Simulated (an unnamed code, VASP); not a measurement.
# TaO2: VASP beside the unnamed code, part 2 of 2

One calculation is typed for both programs; each brings its own data sets. How far apart do they land? Of the first pair: The structure shown is the start of the unnamed-code relaxation below; VASP solves that cell, so the two are compared at the walk's first step.

VASP 6.6.1 and the unnamed code.

So far. Step 3 (VASP: single point, PBE, start cell, pair 1): The run ends at a pressure of 2.61 GPa, with forces up to 0.91 eV/Å. Step 7 (VASP: single point, PBE, relaxed cell, pair 2): The run ends at a pressure of 0.12 GPa, with forces up to 0.058 eV/Å.

## 8. Side by side

What differs besides the data sets and the points named for the pairs above, as far as they apply: the data sets hold 25 valence electrons in the unnamed code (on its default PAW (the set named soft_2) files) and 23 in VASP. Total energies have different zeros and are not compared.

Forces (eV/Å; atoms numbered as in POSCAR):

| atom | unnamed code x, y, z | VASP x, y, z |
| --- | --- | --- |
| Ta1 | 0.000, 0.000, 0.000 | 0.000, 0.000, 0.000 |
| O2 | 0.000, 0.000, 0.000 | 0.000, 0.000, 0.058 |
| O3 | 0.000, 0.000, 0.000 | 0.000, 0.000, -0.058 |

The forces differ by 27 meV/Å r.m.s., where the r.m.s. force is 0.000 eV/Å in the unnamed code and 0.027 eV/Å in VASP: the atoms lie near their places of rest in the unnamed code, so a percentage would say little (all taken over all components). Where the cell holds vacuum, a pressure given here is an average over it and none of the material.

## 9. The unnamed code: relaxation, PBE

The two programs are compared at the cell with which this relaxation starts, whose forces are those of its first step. This pair takes another cell of the material, with 6 atoms against 3 for the pair before.

The structure compared here is the start of the unnamed-code relaxation; VASP solves that cell, so the two are compared at the walk's first step.

File input.yaml:

```yaml
crystal:
  lattice:
    - [3.0429277057, 0.0, 0.0]
    - [-1.0e-10, 5.2705053901, 0.0]
    - [0.0, 0.0, 28.308]
  atoms:
    - { symbol: Ta, position: [0.5, 0.5094157251, 0.3538183726] }
    - { symbol: Ta, position: [0.0, -0.0094157251, 0.352695687] }
    - { symbol: O, position: [0.0, 0.3220952095, 0.3909371758] }
    - { symbol: O, position: [0.5, 0.8445714572, 0.3947364462] }
    - { symbol: O, position: [0.5, 0.1779047905, 0.3155768838] }
    - { symbol: O, position: [1.0, 0.6554285428, 0.3117776134] }
  periodic: [true, true, false]
kpoints:
  mp_grid: { grid: [12, 8, 1] }
hamiltonian:
  xc: pbe
scf:
  occupations: { method: methfessel_paxton, width: 0.15 }
output:
  forces: true
  stress: true
  eigenvalues: true
  write_density: true
  write_potential: true
  elf: true
  volumetric_format: npy
relax:
  adjacent_minimum: "off"
  f_tol: 0.002
  max_steps: 120
  cell: { stress_2d_tol: 0.005 }
```

On the command line:

```sh
$ dft run input.yaml --threads 8 --pin off --max-ram 14336MiB --backend cpu --events-out ev --progress --plain --runs-dir out
```

Numbers of over 12 decimals in the logs are rounded to 6 here.

Output:

```text
[...]
Crystal: 6 atoms, lattice volume = 453.997 Å³
Basis set: ecut = 420 eV, 8857 PW (Γ), exchange–correlation on 48×72×384 points (8 copies of the dense FFT grid, shifted against one another)
Bands: 31, of which v1, the nominal top of the filled ones, is band 25 counted from 1 (24 counted from 0)
Symmetry: 4 space group operations
[...]
k-points: 35 of 96
[...]
- [3.070766, 2.9131604381272524e-11, 0]
    - [-5.0551341337469903e-11, 5.328622, 0]
    - [0, 0, 28.308]
  atoms:
    - { symbol: Ta, position: [0.5, 0.521503, 0.352764] }
    - { symbol: Ta, position: [-2.4151342760921624e-19, -0.021503, 0.353750] }
    - { symbol: O, position: [2.043040664118108e-19, 0.332320, 0.387136] }
    - { symbol: O, position: [0.5, 0.860671, 0.395216] }
    - { symbol: O, position: [0.5, 0.167680, 0.319378] }
    - { symbol: O, position: [1.000000, 0.639329, 0.311298] }
[key lines of the parts left out:]
SCF converged after 7 iterations
Free energy (F): -22138.309765 eV
Fermi energy:    -5.340467 eV
P = ½ c Tr σ = 0.0006 N/m
```

Run time: 91 s. Hardware: 8 threads of Arm Neoverse V2, shared host.

## 10. VASP: single point, PBE, start cell, pair 3

The same cell, functional, mesh and smearing now go to VASP, with its own data sets.

File INCAR:

```
SYSTEM = TaO2
PREC = Accurate
ENCUT = 520
EDIFF = 1E-06
NELM = 120
ISMEAR = 1
SIGMA = 0.15
LREAL = .FALSE.
ALGO = Normal
GGA = PE
NBANDS = 29
LASPH = .TRUE.
LORBIT = 11
LWAVE = .FALSE.
LCHARG = .FALSE.
ISIF = 2
LDIPOL = .TRUE.
IDIPOL = 3
DIPOL = 0.5 0.5 0.353
LVHAR = .TRUE.
GGA_COMPAT = .FALSE.
NELMDL = -8
KPAR = 2
```

File POSCAR:

```
TaO2
1.0
    3.0429280000      0.0000000000      0.0000000000
    0.0000000000      5.2705050000      0.0000000000
    0.0000000000      0.0000000000     28.3080000000
Ta O
2 4
Direct
    0.5000000000      0.5094157012      0.3538183552
    0.0000000000      0.9905842040      0.3526957044
    0.0000000000      0.3220953210      0.3909371909
    0.5000000000      0.8445714405      0.3947364349
    0.5000000000      0.1779047738      0.3155768687
    0.0000000000      0.6554286544      0.3117776247
```

File KPOINTS:

```
Automatic mesh
0
Gamma
12 8 1
0 0 0
```

The projector-augmented-wave data sets are Ta_pv and O (PBE family, release 64).

On the command line:

```sh
$ mpirun -np 2 vasp_std
```

Output:

```text
[banner, memory and clock lines left out]
running    2 mpi-ranks, on    1 nodes
[...]
LDA part: xc-table for (Slater+PW92), standard interpolation
 POSCAR, INCAR and KPOINTS ok, starting setup
[...]
entering main loop
       N       E                     dE             d eps       ncg     rms          rms(c)
DAV:   1     0.409274263403E+03    0.40927E+03   -0.21301E+04  2606   0.121E+03
DAV:   2     0.971632475480E+00   -0.40830E+03   -0.39797E+03  2882   0.286E+02
DAV:   3    -0.649365797324E+02   -0.65908E+02   -0.65194E+02  2415   0.117E+02
DAV:   4    -0.672110299031E+02   -0.22745E+01   -0.22302E+01  2690   0.226E+01
[...]
DAV:  25    -0.573402421349E+02   -0.30130E-05   -0.10329E-07  1510   0.141E-03    0.273E-04
DAV:  26    -0.573402431457E+02   -0.10108E-05   -0.67460E-08  1525   0.120E-03    0.226E-04
DAV:  27    -0.573402435457E+02   -0.40002E-06   -0.25967E-08  1475   0.594E-04
   1 F= -.57340244E+02 E0= -.57339405E+02  d E =-.251507E-02
```

From OUTCAR (step 10):

```text
  Total       -0.0206327      0.7390574     -0.6181724      0.0000000      1.0360574      0.0000000
  in kB       -0.0728138      2.6081686     -2.1815596      0.0000000      3.6562957      0.0000000
  external PRESSURE =       0.1179317 kB  Pullay stress =       0.0000000 kB

 POSITION                                       TOTAL-FORCE (eV/Angst)
 -----------------------------------------------------------------------------------
      1.52146      2.68488     10.01589         0.000000      0.595604      0.137694
      0.00000      5.22088      9.98411         0.000000     -0.595604     -0.137694
      0.00000      1.69760     11.06665         0.000000      0.373190     -0.003888
      1.52146      4.45132     11.17420         0.000000      0.093723     -0.218140
      1.52146      0.93765      8.93335         0.000000     -0.373190      0.003888
      0.00000      3.45444      8.82580         0.000000     -0.093723      0.218140
 -----------------------------------------------------------------------------------
    total drift:                                0.000000     -0.002328     -0.000060

  FREE ENERGIE OF THE ION-ELECTRON SYSTEM (eV)
  ---------------------------------------------------
  free  energy   TOTEN  =       -57.3402435457 eV

  energy  without entropy=      -57.3377284734  energy(sigma->0) =      -57.33940519

[... 3 further parts left out ...]
[key lines of the parts left out:]
E-fermi :  -3.6655
```

The run ends at a pressure of 0.01 GPa, with forces up to 0.61 eV/Å.

## 11. Differences

What differs besides the data sets and the points named for the pairs above, as far as they apply: the data sets hold 50 valence electrons in the unnamed code (on its default PAW (the set named soft_2) files) and 46 in VASP; the cutoff is 420 eV in the unnamed code and 520 eV in VASP. Total energies have different zeros and are not compared.

Forces (eV/Å; atoms numbered as in POSCAR):

| atom | unnamed code x, y, z | VASP x, y, z |
| --- | --- | --- |
| Ta1 | 0.000, 0.588, 0.121 | 0.000, 0.596, 0.138 |
| Ta2 | 0.000, -0.588, -0.121 | 0.000, -0.596, -0.138 |
| O3 | 0.000, 0.364, -0.061 | 0.000, 0.373, -0.004 |
| O4 | 0.000, 0.096, -0.285 | 0.000, 0.094, -0.218 |
| O5 | 0.000, -0.364, 0.061 | 0.000, -0.373, 0.004 |
| O6 | 0.000, -0.096, 0.285 | 0.000, -0.094, 0.218 |

The forces differ by 30 meV/Å r.m.s., which is 12.0 % of the r.m.s. force of 0.252 eV/Å (both taken over all components). Where the cell holds vacuum, a pressure given here is an average over it and none of the material.

## 12. Outcome

| Property | Result |
| --- | --- |
| r.m.s. force difference (single point, PBE, start cell, pair 1) | 8.7 % of the r.m.s. force |
| r.m.s. force difference (single point, PBE, relaxed cell, pair 2) | 27 meV/Å |
| r.m.s. force difference (single point, PBE, start cell, pair 3) | 12 % of the r.m.s. force |

**Reading.** The r.m.s. force difference is 12 % of the r.m.s. force (single point, PBE, start cell, pair 3), beyond the 3 % picked in this series as the mark of a large difference. The data sets hold unlike numbers of valence electrons (25 in the unnamed code and 23 in VASP and 50 in the unnamed code and 46 in VASP), so part of the differences may come from the potentials. Single point, PBE, start cell, pair 1, VASP with the data sets Ta_sv_GW and O: r.m.s. force difference goes from 37 to 19 meV/Å. What causes the difference of the single point, PBE, relaxed cell, pair 2 pair stays open here. What causes the difference of the single point, PBE, start cell, pair 3 pair stays open here. 6 further pairs of this series are not shown here. Such differences can come from data sets, numerical settings and the points named under the comparisons, not from the functional's error against experiment.

[Lines on the potential files, build, host, timing and source positions are cut from VASP's logs without a mark.]

[Logs are printed without paths, hosts, clocks, repeated set-up lines and the standing remarks that a program may print on its own settings, such as how far it seeks lower states.]

[Hosts, paths, dates, database ids (printed as entryN), source tags and the programs' standing remarks are cut or masked in the printed files.]

[VASP runs that did not converge can be left out without a line of their own.]
